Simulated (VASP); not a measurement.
AlTe2, 3 atoms in the cell. The structure is tetragonal, space group P4/mmm (No. 123). The conventional cell has a = 4.713 Å, b = 4.713 Å, c = 3.903 Å, α = 90.00°, β = 90.00°, γ = 90.00°. Around Al (site symmetry 4/mmm) lie 8 Te at 3.06 Å. Around Te (site symmetry mmm) lie 4 Al at 3.06 Å and 4 Te at 3.33 Å. The cell was built by a generator and needn't be a form met in nature.

```yaml
Program: VASP 6.6.1
Task: single point
Functional: PBE
Potentials_or_basis: VASP PAW PBE potentials, release 64 (Al, Te)
Cutoff: 520 eV
k_mesh: 4 × 4 × 6
Occupations: gaussian, width 0.1 eV
Spin: no spin polarisation
Dipole_correction: no
Further_INCAR_settings: ALGO = Normal; EDIFF = 1e-06; NBANDS = 14
```

Potentials or basis: VASP PAW PBE potentials, release 64 (Al, Te).

The run is started by

```console
$ cat potpaw_PBE.64/Al/POTCAR potpaw_PBE.64/Te/POTCAR > POTCAR
$ mpirun -np 1 vasp_std > vasp.out
```

Hardware: 1 thread of Intel(R) Xeon(R) Platinum 8488C (Sapphire Rapids), on a shared host.

How long does it take, and how much memory?

Run time: 13 s on 1 thread of Intel(R) Xeon(R) Platinum 8488C (Sapphire Rapids), on a shared host, peak memory 0.18 GiB. Counts: scf iterations 13, k points 24.
